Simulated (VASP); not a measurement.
# LaSb (F-43m) in VASP: a series of runs, part 2 of 2

VASP 6.6.1. Earlier steps stand in the parts before.

## 3. Single point, PBE (46.83 Å³/atom)

This run uses another cell than the first one, of 46.83 Å³/atom.

INCAR reads:

```
SYSTEM = LaSb
ALGO     = Normal         ! electronic algorithm
EDIFF    = 1E-6           ! SCF threshold, eV
ENCUT    = 500            ! plane-wave cutoff, eV
GGA      = PE             ! functional
GGA_COMPAT= .False.      
ISIF     = 2              ! what is computed and relaxed
ISMEAR   = 0              ! smearing method
LASPH    = .True.         ! aspherical terms in the spheres
LCHARG   = .True.         ! write CHGCAR
LELF     = .True.         ! ELF
LMAXMIX  = 6              ! l up to which the mixer works
LREAL    = .False.        ! projectors in reciprocal space
LVHAR    = .True.       
LWAVE    = .False.        ! write WAVECAR
NBANDS   = 15             ! bands
NELM     = 200            ! most SCF steps
PREC     = Accurate       ! precision mode
SIGMA    = 0.01           ! smearing width, eV
```

KPOINTS reads:

```
k-points
0
Gamma
  6 6 6
  0 0 0
```

POSCAR reads:

```
LaSb
1.0
    0.0000000000      3.6044848521      3.6044848521
    3.6044848521      0.0000000000      3.6044848521
    3.6044848521      3.6044848521      0.0000000000
La Sb
1 1
Direct
    0.0000000000      0.0000000000      0.0000000000
    0.2500000000      0.2500000000      0.2500000000
```

Potentials or basis: VASP PAW PBE potentials, release 64 (La, Sb).

Command:

```console
$ cat potpaw_PBE.64/La/POTCAR potpaw_PBE.64/Sb/POTCAR > POTCAR
$ mpirun -np 1 vasp_std > vasp.out
```

Wall time 80 s (1 thread of Intel Xeon 8259CL, shared host); peak memory 0.26 GiB.

It converged, with:

```
Free energy            : -10.4814 eV
Pressure               : 1.0 GPa
Band gap on the k mesh : 1.29 eV
```

Levels at points of the mesh, in eV from the valence-band top:
| k point | band 5 | band 6 | band 7 | band 8 | band 9 | band 10 | band 11 | band 12 |
| --- | --- | --- | --- | --- | --- | --- | --- | --- |
| (0.00, 0.00, 0.00) | -7.84 | -0.97 | -0.97 | -0.97 | 1.65 | 2.26 | 2.26 | 2.26 |
| (0.50, 0.00, 0.00) | -7.38 | -1.24 | -0.65 | -0.65 | 2.07 | 2.15 | 2.16 | 2.16 |
| (0.50, 0.50, 0.00) | -7.22 | -1.74 | -0.02 | -0.02 | 1.35 | 2.13 | 2.21 | 2.26 |

Caveat: the structure was generated, so it needn't be the stable form of LaSb; spin-orbit coupling is left out, which moves the levels of the heavy elements.

## 4. Single point, PBE

This run uses another cell than the first one, of 48.11 Å³/atom.

INCAR reads:

```
SYSTEM = LaSb
  PREC = Accurate
  ENCUT = 500
  EDIFF = 1E-6
  ISMEAR = 0
  SIGMA = 0.01
  LREAL = .FALSE.
  LASPH = .TRUE.
  NELM = 200
  ALGO = Normal
  ISIF = 2
  LWAVE = .FALSE.
  LCHARG = .TRUE.
  GGA = PE
  LELF = .TRUE.
  LVHAR = .TRUE.
  NBANDS = 15
  GGA_COMPAT = .FALSE.
  LMAXMIX = 6
```

KPOINTS reads:

```
Automatic mesh
0
G
  6 6 6
  0 0 0
```

POSCAR reads:

```
LaSb
1.0
    0.0000000000      3.6369723340      3.6369723340
    3.6369723340      0.0000000000      3.6369723340
    3.6369723340      3.6369723340      0.0000000000
La Sb
1 1
Direct
    0.0000000000      0.0000000000      0.0000000000
    0.2500000000      0.2500000000      0.2500000000
```

Command:

```console
$ cat potpaw_PBE.64/La/POTCAR potpaw_PBE.64/Sb/POTCAR > POTCAR
$ mpirun -np 1 vasp_std > vasp.out
```

Run time: 82 s. Hardware: 1 thread of Intel Xeon 8259CL, shared host; peak memory 0.25 GiB.

It converged, with:

| Item | Value |
| --- | --- |
| Free energy | -10.4903 eV |
| Pressure | 0.1 GPa |
| Band gap on the k mesh | 1.32 eV |

Levels at points of the mesh, in eV from the valence-band top:
| k point | band 5 | band 6 | band 7 | band 8 | band 9 | band 10 | band 11 | band 12 |
| --- | --- | --- | --- | --- | --- | --- | --- | --- |
| (0.00, 0.00, 0.00) | -7.78 | -0.91 | -0.91 | -0.91 | 1.63 | 2.19 | 2.19 | 2.19 |
| (0.50, 0.00, 0.00) | -7.34 | -1.20 | -0.61 | -0.61 | 2.02 | 2.09 | 2.11 | 2.11 |
| (0.50, 0.50, 0.00) | -7.19 | -1.67 | -0.02 | -0.02 | 1.37 | 2.07 | 2.14 | 2.19 |

Caveat: the structure was generated, so it needn't be the stable form of LaSb; spin-orbit coupling is left out, which moves the levels of the heavy elements.

## 5. Single point, PBE

This run uses another cell than the first one, of 48.28 Å³/atom.

INCAR reads:

```
ALGO = Normal
EDIFF = 1E-6
ENCUT = 500
GGA = PE
GGA_COMPAT = False
ISIF = 2
ISMEAR = 0
LASPH = True
LCHARG = False
LMAXMIX = 6
LREAL = False
LWAVE = False
NBANDS = 15
NELM = 200
PREC = Accurate
SIGMA = 0.01
```

KPOINTS reads:

```
k-points
0
Gamma
  6 6 6
```

POSCAR reads:

```
LaSb
1.0
    0.0000000000      3.6412678502      3.6412678502
    3.6412678502      0.0000000000      3.6412678502
    3.6412678502      3.6412678502      0.0000000000
La Sb
1 1
Direct
    0.0000000000      0.0000000000      0.0000000000
    0.2500000000      0.2500000000      0.2500000000
```

Command:

```console
$ cat potpaw_PBE.64/La/POTCAR potpaw_PBE.64/Sb/POTCAR > POTCAR
$ mpirun -np 1 vasp_std > vasp.out
```

Wall time 72 s (1 thread of Intel Xeon 8259CL, shared host); peak memory 0.26 GiB.

It converged, with:

| Property | Result |
| --- | --- |
| Free energy | -10.4904 eV |
| Pressure | 0.0 GPa |
| Band gap on the k mesh | 1.32 eV |

Levels at points of the mesh, in eV from the valence-band top:
```csv
k point,band 5,band 6,band 7,band 8,band 9,band 10,band 11,band 12
"(0.00, 0.00, 0.00)",-7.77,-0.91,-0.91,-0.91,1.62,2.18,2.18,2.18
"(0.50, 0.00, 0.00)",-7.34,-1.20,-0.60,-0.60,2.02,2.09,2.10,2.10
"(0.50, 0.50, 0.00)",-7.19,-1.66,-0.02,-0.02,1.38,2.07,2.14,2.18
```

Caveat: the structure was generated, so it needn't be the stable form of LaSb; spin-orbit coupling is left out, which moves the levels of the heavy elements.

## 6. Single point, PBE (49.73 Å³/atom)

This run uses another cell than the first one, of 49.73 Å³/atom.

INCAR reads:

```
SYSTEM = LaSb
ALGO = Normal ; EDIFF = 1E-6
ENCUT = 500 ; GGA = PE
GGA_COMPAT = .FALSE. ; ISIF = 2
ISMEAR = 0 ; LASPH = .TRUE.
LCHARG = .TRUE. ; LELF = .TRUE.
LMAXMIX = 6 ; LREAL = .FALSE.
LVHAR = .TRUE. ; LWAVE = .FALSE.
NBANDS = 15 ; NELM = 200
PREC = Accurate ; SIGMA = 0.01
```

KPOINTS reads:

```
k-points
0
G
  6 6 6
  0 0 0
```

POSCAR reads:

```
LaSb
1.0
    0.0000000000      3.6773223520      3.6773223520
    3.6773223520      0.0000000000      3.6773223520
    3.6773223520      3.6773223520      0.0000000000
La Sb
1 1
Direct
    0.0000000000      0.0000000000      0.0000000000
    0.2500000000      0.2500000000      0.2500000000
```

Potentials or basis: VASP PAW PBE potentials, release 64 (La, Sb).

Command:

```console
$ cat potpaw_PBE.64/La/POTCAR potpaw_PBE.64/Sb/POTCAR > POTCAR
$ mpirun -np 1 vasp_std > vasp.out
```

OUTCAR:

```text
SYSTEM = LaSb
   EDIFF = 1E-6
   ENCUT = 500
   GGA = PE
   ISIF = 2
   ISMEAR = 0
   LASPH = .TRUE.
   LREAL = .FALSE.
   NELM = 200
   PREC = Accurate

 ion  position               nearest neighbor table
   1  0.000  0.000  0.000-   2 3.18   2 3.18   2 3.18   2 3.18
   2  0.250  0.250  0.250-   1 3.18   1 3.18   1 3.18   1 3.18

  LATTYP: Found a face centered cubic cell.
 ALAT       =     7.3546447040

  Lattice vectors:

 A1 = (   0.0000000000,   3.6773223520,   3.6773223520)
 A2 = (   3.6773223520,   0.0000000000,   3.6773223520)
 A3 = (   3.6773223520,   3.6773223520,   0.0000000000)

Analysis of symmetry for initial positions (statically):
=====================================================================
 Subroutine PRICEL returns:
 Original cell was already a primitive cell.

 Routine SETGRP: Setting up the symmetry group for a
 face centered cubic supercell.

 Subroutine GETGRP returns: Found 24 space group operations
 (whereof 24 operations were pure point group operations)
 out of a pool of 48 trial point group operations.

The static configuration has the point symmetry T_d .

[... 164 lines left out ...]
      4     -13.1920      2.00000
      5      -4.6167      2.00000
      6       2.2346      2.00000
      7       2.2346      2.00000
      8       2.2346      2.00000
      9       4.6820      0.00000
     10       5.1969      0.00000
     11       5.1969      0.00000
     12       5.1969      0.00000
     13       5.2648      0.00000
     14       5.2648      0.00000
[... 257 lines left out ...]
      2     -13.2900      2.00000
      3     -13.2330      2.00000
      4     -13.2239      2.00000
      5      -4.0810      2.00000
      6       1.8084      2.00000
      7       2.5765      2.00000
      8       3.0870      2.00000
      9       4.4391      0.00000
     10       5.1037      0.00000
     11       5.1412      0.00000
     12       5.1887      0.00000
     13       5.2139      0.00000
     14       5.2663      0.00000
     15       5.3330      0.00000

------------------------ aborting loop because EDIFF is reached ----------------------------------------

  FORCE on cell =-STRESS in cart. coord.  units (eV):
  Direction    XX          YY          ZZ          XY          YZ          ZX
  --------------------------------------------------------------------------------------
  -------------------------------------------------------------------------------------
  Total       -0.5724320     -0.5724320     -0.5724320      0.0000000     -0.0000000      0.0000000
  in kB       -9.2216657     -9.2216657     -9.2216657      0.0000000     -0.0000000      0.0000000
  external PRESSURE =      -9.2216657 kB  Pullay stress =       0.0000000 kB

 VOLUME and BASIS-vectors are now :
 -----------------------------------------------------------------------------
  energy-cutoff  :      500.00
  volume of cell :       99.45
      direct lattice vectors                 reciprocal lattice vectors
     0.000000000  3.677322352  3.677322352    -0.135968499  0.135968499  0.135968499
     3.677322352  0.000000000  3.677322352     0.135968499 -0.135968499  0.135968499
     3.677322352  3.677322352  0.000000000     0.135968499  0.135968499 -0.135968499

 POSITION                                       TOTAL-FORCE (eV/Angst)
 -----------------------------------------------------------------------------------
      0.00000      0.00000      0.00000        -0.000000     -0.000000     -0.000000
      1.83866      1.83866      1.83866         0.000000      0.000000      0.000000
 -----------------------------------------------------------------------------------
    total drift:                                0.000000      0.000000      0.000000

  FREE ENERGIE OF THE ION-ELECTRON SYSTEM (eV)
  ---------------------------------------------------
  free  energy   TOTEN  =       -10.4818448640 eV

  energy  without entropy=      -10.4818448640  energy(sigma->0) =      -10.48184486
```

It took 82 s on 1 thread of Intel Xeon 8259CL, shared host; peak memory 0.25 GiB.

What came out:

```
Free energy            : -10.4818 eV
Pressure               : -0.9 GPa
Band gap on the k mesh : 1.35 eV
```

Levels at points of the mesh, in eV from the valence-band top:
```
           k point  band 5  band 6  band 7  band 8  band 9  band 10  band 11  band 12
(0.00, 0.00, 0.00)   -7.70   -0.85   -0.85   -0.85    1.60     2.11     2.11     2.11
(0.50, 0.00, 0.00)   -7.30   -1.16   -0.56   -0.56    1.97     2.02     2.04     2.04
(0.50, 0.50, 0.00)   -7.17   -1.59   -0.01   -0.01    1.40     2.01     2.06     2.11
```

Caveat: the structure was generated, so it needn't be the stable form of LaSb; spin-orbit coupling is left out, which moves the levels of the heavy elements. A k mesh can miss the band edges.

## 7. Overview

| cell | gap on the mesh (eV) | pressure (GPa) |
| --- | --- | --- |
| a = 5.044 Å, angles 60.0°, 2 atoms | 1.26 | 2.2 |
| a = 5.098 Å, angles 60.0°, 2 atoms | 1.29 | 1.0 |
| a = 5.143 Å, angles 60.0°, 2 atoms | 1.32 | 0.1 |
| a = 5.150 Å, angles 60.0°, 2 atoms | 1.32 | 0.0 |
| a = 5.201 Å, angles 60.0°, 2 atoms | 1.35 | -0.9 |

Alike in all rows: task single point; level PBE; potentials or basis VASP PAW PBE potentials, release 64 (La, Sb); no spin polarisation; k mesh 6 × 6 × 6; cutoff (eV) 500; smearing gaussian 0.01 eV.

Caveats: the structure was generated, so it needn't be the stable form of LaSb; spin-orbit coupling is left out, which moves the levels of the heavy elements.

Absolute energies hang on the potentials; compare differences alone.
